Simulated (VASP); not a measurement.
# CH₃Cl: screened Coulomb integrals of an active space by constrained RPA

CH₃Cl, molecule in box, 5 atoms in the cell.

| Functional | Screened Coulomb integral, mean over all pairs of target states (eV) | Bare Coulomb integral, mean over all pairs (eV) | Time (s) |
|---|---|---|---|
| LDA | 6.76 | 8.75 | 192 |
| PBE | 6.77 | 8.75 | 177 |
| r2SCAN | 6.94 | 8.82 | 639 |
| PBE0 | 7.00 | 8.66 | 196 |
| HSE06 | 6.90 | 8.68 | 221 |

Limits: states of equal energy are mixed arbitrarily, so only means over all pairs are fixed, not single integrals; state 3 reaches far out, so the box's size bears on the integrals with it; the molecule sits in a small periodic box, and no larger one was tried.

## Input of the first row

INCAR.step1:
```
SYSTEM = H3CCl
ENCUT = 420
PREC = Accurate
ISMEAR = -1
SIGMA = 0.02
LASPH = .TRUE.
EDIFF = 1E-7
GGA = CA
ALGO = Normal
NELM = 150
LWAVE = .TRUE.
LCHARG = .FALSE.
```

INCAR.step2, as INCAR.step1 but for:
```
- ALGO = Normal
- NELM = 150
+ ALGO = Exact
+ NELM = 1
+ NBANDS = 127
+ LOPTICS = .TRUE.
```

INCAR.step3:
```
SYSTEM = H3CCl
ENCUT = 420
PREC = Accurate
ISMEAR = -1
SIGMA = 0.02
LASPH = .TRUE.
GGA = CA
ALGO = CRPA
NBANDS = 128
ENCUTGW = 90
PRECFOCK = Fast
LOCALIZED_BASIS = BLOCH
LWAVE = .FALSE.
LCHARG = .FALSE.
NCRPA_BANDS = 6 7 8
NTARGET_STATES = 6 7 8
```

KPOINTS:
```
k-points
0
Gamma
  1 1 1
```

POSCAR:
```
H3CCl
1.0
    7.3500000000      0.0000000000      0.0000000000
    0.0000000000      6.7400000000      0.0000000000
    0.0000000000      0.0000000000      6.5600000000
C Cl H
1 1 3
Direct
    0.4434557800      0.4789094900      0.4983231700
    0.6598231300      0.4342804200      0.3879878000
    0.4211564700      0.3712833900      0.6192682900
    0.3401768700      0.4630192900      0.3807317100
    0.4417006800      0.6287166100      0.5598780500
```

Commands (each step's output is kept before the next begins):
```
cat potpaw_LDA.64/C_GW/POTCAR potpaw_LDA.64/Cl_GW/POTCAR potpaw_LDA.64/H_GW/POTCAR > POTCAR
cp INCAR.step1 INCAR
mpirun -np 4 vasp_std > vasp.out
cp INCAR.step2 INCAR
mpirun -np 4 vasp_std > vasp.out
cp INCAR.step3 INCAR
mpirun -np 4 vasp_std > vasp.out
```

Changes of the last row against the first:
```
(all steps)
- GGA = CA
+ GGA = PE
+ LHFCALC = True
+ HFSCREEN = 0.2
- cat potpaw_LDA.64/C_GW/POTCAR potpaw_LDA.64/Cl_GW/POTCAR potpaw_LDA.64/H_GW/POTCAR > POTCAR
+ cat potpaw_PBE.64/C_GW/POTCAR potpaw_PBE.64/Cl_GW/POTCAR potpaw_PBE.64/H_GW/POTCAR > POTCAR
```

VASP 6.6.1 took 192 s on 4 cores (Intel Xeon Platinum 8488C (Sapphire Rapids)), a shared host.
